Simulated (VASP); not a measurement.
# EuMo (Pm-3m) in VASP: notebook, part 2 of 2

VASP 6.6.1. The steps go on from the part before.

## 4. Relaxation of cell and atoms, PBEsol, collinear spin, ferromagnetic start

Contents of INCAR:

```
SYSTEM = EuMo
  PREC = Accurate
  ENCUT = 600
  EDIFF = 1E-7
  ISMEAR = -1
  SIGMA = 0.05
  LREAL = .False.
  LASPH = .True.
  NELM = 100
  ALGO = Normal
  ISIF = 3
  LWAVE = .False.
  LCHARG = .False.
  ISPIN = 2
  MAGMOM = 7 1
  LORBIT = 11
  LMAXMIX = 6
  GGA = PS
  IBRION = 2
  NSW = 60
  EDIFFG = -0.02
```

Contents of KPOINTS:

```
Automatic mesh
0
Gamma
  6 6 6
  0 0 0
```

Contents of POSCAR:

```
EuMo
1.0
    3.5314500000      0.0000000000      0.0000000000
    0.0000000000      3.5314500000      0.0000000000
    0.0000000000      0.0000000000      3.5314500000
Eu Mo
1 1
Direct
    0.5000000000      0.5000000000      0.5000000000
    0.0000000000      0.0000000000      0.0000000000
```

The run is started by

```console
$ cat potpaw_PBE.64/Eu/POTCAR potpaw_PBE.64/Mo_sv/POTCAR > POTCAR
$ mpirun -np 1 vasp_std > vasp.out
```

It took 3.6 min on 1 thread of AMD EPYC 9R45 (Zen 5), shared host; peak memory 0.2 GiB.

The run converged. Its results:

```
Free energy                                           : -21.5557 eV
Relaxed volume                                        : 20.30 Å³/atom
Relaxed cell                                          : a = 3.437 Å, b = 3.437 Å, c = 3.437 Å, α = 90.00°, β = 90.00°, γ = 90.00°
Space group after relaxing (to 0.05 Å)                : Pm-3m (No. 221)
Energy gained by relaxing                             : 32.2 meV/atom
Ionic steps                                           : 3
Pressure after relaxing                               : 0.0 GPa
Band gap on the k mesh                                : none (metal or under the smearing width)
Net moment                                            : -5.90 μB per cell
Site moments                                          : Eu -6.28; Mo +0.60 μB
Valence electrons inside the program's atomic spheres : Eu 14.90; Mo 12.45
```

The path:
```tsv
step	energy change (eV)	largest force (eV/Å)	pressure (GPa)	volume (Å³)
1	0.0000	0.0000	-5.46	44.04
2	-0.0546	0.0000	2.76	39.43
3	-0.0645	0.0000	0.03	40.61
```

Final structure:
```xyz
2
Lattice="3.4371 0.0000 0.0000 0.0000 3.4371 0.0000 0.0000 0.0000 3.4371" Properties=species:S:1:pos:R:3 pbc="T T T"
Eu    1.7186    1.7186    1.7186
Mo    0.0000    0.0000    0.0000
```

Levels at points of the mesh, in eV from the Fermi level:
Spin up:
```csv
k point,band 8,band 9,band 10,band 11,band 12,band 13,band 14,band 15,band 16,band 17
"(0.00, 0.00, 0.00)",-17.06,-4.76,-3.15,-3.15,0.22,0.22,0.22,3.74,3.74,3.74
"(0.50, 0.00, 0.00)",-17.04,-1.94,-1.26,-1.18,0.04,0.04,0.52,1.38,2.57,3.71
"(0.50, 0.50, 0.00)",-16.91,-3.37,-2.69,-1.29,-1.29,1.86,2.54,3.01,3.01,3.80
"(0.50, 0.50, 0.50)",-17.87,-0.35,-0.35,-0.35,0.00,0.00,0.00,1.95,1.95,3.15
```
Spin down:
```
           k point  band 14  band 15  band 16  band 17  band 18  band 19  band 20  band 21  band 22  band 23
(0.00, 0.00, 0.00)    -0.64    -0.58    -0.58    -0.58    -0.57     0.49     0.49     0.49     4.10     4.10
(0.50, 0.00, 0.00)    -0.91    -0.77    -0.47    -0.47     0.14     0.62     1.00     1.00     1.68     3.07
(0.50, 0.50, 0.00)    -0.74    -0.63    -0.59    -0.59    -0.46    -0.45     2.28     2.69     3.51     3.51
(0.50, 0.50, 0.50)    -0.49    -0.49    -0.37    -0.37    -0.37    -0.25    -0.25    -0.25     2.37     7.40
```

Caveat: the PAW data sets were made with another functional, which shifts forces and pressure a little; spin-orbit coupling is left out, which moves the levels of the heavy elements; without U or exact exchange the f levels are misplaced, which can close gaps and shift moments and volumes. The state reached can hang on the start; a lower one may exist.

## 5. Relaxation of cell and atoms, RPBE, collinear spin, ferromagnetic start

Edit INCAR of step 4 so:

```diff
@@ -17,3 +17,3 @@
   LMAXMIX = 6
-  GGA = PS
+  GGA = RP
   IBRION = 2
```

KPOINTS is that of step 4.

POSCAR is that of step 4.

The run is started by

```console
$ cat potpaw_PBE.64/Eu/POTCAR potpaw_PBE.64/Mo_sv/POTCAR > POTCAR
$ mpirun -np 1 vasp_std > vasp.out
```

It took 3.4 min on 1 thread of AMD EPYC 9R45 (Zen 5), shared host; peak memory 0.2 GiB.

It converged, with:

- Free energy: -19.5553 eV
- Relaxed volume: 24.87 Å³/atom
- Relaxed cell: a = 3.677 Å, b = 3.677 Å, c = 3.677 Å, α = 90.00°, β = 90.00°, γ = 90.00°
- Space group after relaxing (to 0.05 Å): Pm-3m (No. 221)
- Energy gained by relaxing: 45.9 meV/atom
- Ionic steps: 3
- Pressure after relaxing: 0.1 GPa
- Band gap on the k mesh: none (metal or under the smearing width)
- Net moment: 3.93 μB per cell
- Site moments: Eu +6.30; Mo -2.24 μB
- Valence electrons inside the program's atomic spheres: Eu 14.77; Mo 12.27

The path:
```tsv
step	energy change (eV)	largest force (eV/Å)	pressure (GPa)	volume (Å³)
1	0.0000	0.0000	4.82	44.04
2	-0.0862	0.0000	1.26	48.40
3	-0.0918	0.0000	0.09	49.73
```

Final structure:
```xyz
2
Lattice="3.6774 0.0000 0.0000 0.0000 3.6774 0.0000 0.0000 0.0000 3.6774" Properties=species:S:1:pos:R:3 pbc="T T T"
Eu    1.8387    1.8387    1.8387
Mo    0.0000    0.0000    0.0000
```

Levels at points of the mesh, in eV from the Fermi level:
Spin up:
| k point | band 15 | band 16 | band 17 | band 18 | band 19 | band 20 |
| --- | --- | --- | --- | --- | --- | --- |
| (0.00, 0.00, 0.00) | -0.42 | -0.42 | -0.42 | -0.42 | 1.35 | 1.35 |
| (0.50, 0.00, 0.00) | -0.55 | -0.32 | -0.32 | 0.37 | 1.02 | 1.51 |
| (0.50, 0.50, 0.00) | -0.42 | -0.34 | -0.30 | -0.05 | -0.05 | 2.42 |
| (0.50, 0.50, 0.50) | -0.32 | 0.02 | 0.02 | 0.02 | 0.34 | 0.34 |
Spin down:
```csv
k point,band 12,band 13,band 14,band 15,band 16,band 17
"(0.00, 0.00, 0.00)",-0.39,-0.39,-0.39,3.97,3.97,4.13
"(0.50, 0.00, 0.00)",-0.61,-0.61,-0.15,1.59,1.80,3.33
"(0.50, 0.50, 0.00)",-1.41,1.01,1.57,2.23,2.23,4.15
"(0.50, 0.50, 0.50)",-0.02,-0.02,-0.02,1.07,1.07,3.10
```

Caveat: the PAW data sets were made with another functional, which shifts forces and pressure a little; spin-orbit coupling is left out, which moves the levels of the heavy elements; without U or exact exchange the f levels are misplaced, which can close gaps and shift moments and volumes. The state reached can hang on the start; a lower one may exist.

## 6. Relaxation of cell and atoms, revPBE, collinear spin, ferromagnetic start

Edit INCAR of step 5 so:

```diff
@@ -17,3 +17,3 @@
   LMAXMIX = 6
-  GGA = RP
+  GGA = RE
   IBRION = 2
```

KPOINTS is that of step 5.

POSCAR is that of step 5.

Potentials or basis: VASP PAW PBE potentials, release 64 (Eu, Mo_sv).

The run is started by

```console
$ cat potpaw_PBE.64/Eu/POTCAR potpaw_PBE.64/Mo_sv/POTCAR > POTCAR
$ mpirun -np 1 vasp_std > vasp.out
```

It took 7 min on 1 thread of AMD EPYC 9R45 (Zen 5), shared host; peak memory 0.2 GiB.

Results (log left out):

- Free energy: -19.6935 eV
- Relaxed volume: 24.39 Å³/atom
- Relaxed cell: a = 3.654 Å, b = 3.654 Å, c = 3.654 Å, α = 90.00°, β = 90.00°, γ = 90.00°
- Space group after relaxing (to 0.05 Å): Pm-3m (No. 221)
- Energy gained by relaxing: 29.4 meV/atom
- Ionic steps: 4
- Pressure after relaxing: 0.1 GPa
- Band gap on the k mesh: none (metal or under the smearing width)
- Net moment: 4.00 μB per cell
- Site moments: Eu +6.29; Mo -2.17 μB
- Valence electrons inside the program's atomic spheres: Eu 14.78; Mo 12.28

The path:
```csv
step,energy change (eV),largest force (eV/Å),pressure (GPa),volume (Å³)
1,0.0000,0.0000,2.08,44.04
2,-0.0340,0.0000,2.51,45.89
3,-0.0391,0.0000,-2.20,51.76
4,-0.0588,0.0000,0.11,48.78
```

Final structure:
```yaml
crystal:
  lattice:
    - [3.65394, 0.00000, 0.00000]
    - [0.00000, 3.65394, 0.00000]
    - [0.00000, 0.00000, 3.65394]
  atoms:
    - { symbol: Eu, position: [0.50000, 0.50000, 0.50000] }
    - { symbol: Mo, position: [0.00000, 0.00000, 0.00000] }
```

Levels at points of the mesh, in eV from the Fermi level:
Spin up:
```csv
k point,band 13,band 14,band 15,band 16,band 17,band 18,band 19,band 20,band 21,band 22
"(0.00, 0.00, 0.00)",-0.44,-0.44,-0.43,-0.43,-0.43,-0.43,1.32,1.32,1.32,3.81
"(0.50, 0.00, 0.00)",-0.58,-0.58,-0.56,-0.33,-0.33,0.37,1.00,1.50,1.50,2.20
"(0.50, 0.50, 0.00)",-0.48,-0.42,-0.42,-0.35,-0.31,-0.10,-0.10,2.46,2.70,2.70
"(0.50, 0.50, 0.50)",-0.33,-0.33,-0.33,0.01,0.01,0.01,0.34,0.34,0.34,2.52
```
Spin down:
```
           k point  band 10  band 11  band 12  band 13  band 14  band 15  band 16  band 17  band 18  band 19
(0.00, 0.00, 0.00)    -2.58    -2.58    -0.34    -0.34    -0.34     4.04     4.04     4.09     4.09     4.09
(0.50, 0.00, 0.00)    -1.69    -1.43    -0.55    -0.55    -0.08     1.69     1.78     3.37     3.37     4.28
(0.50, 0.50, 0.00)    -2.60    -1.40    -1.40     1.10     1.67     2.32     2.32     4.12     4.12     4.14
(0.50, 0.50, 0.50)    -1.06    -1.06    -0.01    -0.01    -0.01     1.16     1.16     3.13     4.24     4.24
```

Caveat: the PAW data sets were made with another functional, which shifts forces and pressure a little; spin-orbit coupling is left out, which moves the levels of the heavy elements; without U or exact exchange the f levels are misplaced, which can close gaps and shift moments and volumes. The state reached can hang on the start; a lower one may exist.

## 7. The reference run

An earlier run on the cell as given: functional PBE; potentials or basis VASP PAW PBE potentials, release 64 (Eu, Mo_sv); cutoff 520 eV; k mesh 8 × 8 × 8; occupations fermi-dirac, width 0.05 eV; collinear spin, ferromagnetic start; starting moments [7.0, 1.0] μB.

* Pressure: 0.1 GPa
* Band gap on the k mesh: none (metal or under the smearing width)
* Net moment: 5.40 μB per cell
* Site moments: Eu +6.29; Mo -1.06 μB
* Valence electrons inside the program's atomic spheres: Eu 14.85; Mo 12.37

## 8. Overview

| task | level | cell | k mesh | cutoff (eV) | gap on the mesh (eV) | pressure (GPa) | moment (μB) | relaxed volume (Å³/atom) |
| --- | --- | --- | --- | --- | --- | --- | --- | --- |
| relaxation of cell and atoms | LDA | relaxed | 6 × 6 × 6 | 600 | none | 0.0 | 6.14 | 19.54 |
| relaxation of cell and atoms | PBE | relaxed | 6 × 6 × 6 | 600 | none | 0.0 | 5.48 | 21.95 |
| relaxation of cell and atoms | PBEsol | relaxed | 6 × 6 × 6 | 600 | none | 0.0 | 5.90 | 20.30 |
| relaxation of cell and atoms | RPBE | relaxed | 6 × 6 × 6 | 600 | none | 0.1 | 3.93 | 24.87 |
| relaxation of cell and atoms | revPBE | relaxed | 6 × 6 × 6 | 600 | none | 0.1 | 4.00 | 24.39 |
| single point | PBE | as given | 8 × 8 × 8 | 520 | none | 0.1 | 5.40 | - |

Alike in all rows: potentials or basis VASP PAW PBE potentials, release 64 (Eu, Mo_sv); spin collinear, ferromagnetic start; smearing fermi-dirac 0.05 eV.

Caveats: spin-orbit coupling is left out, which moves the levels of the heavy elements; without U or exact exchange the f levels are misplaced, which can close gaps and shift moments and volumes; the PAW data sets were made with another functional, which shifts forces and pressure a little (some runs).

Absolute energies hang on the potentials; compare differences alone.
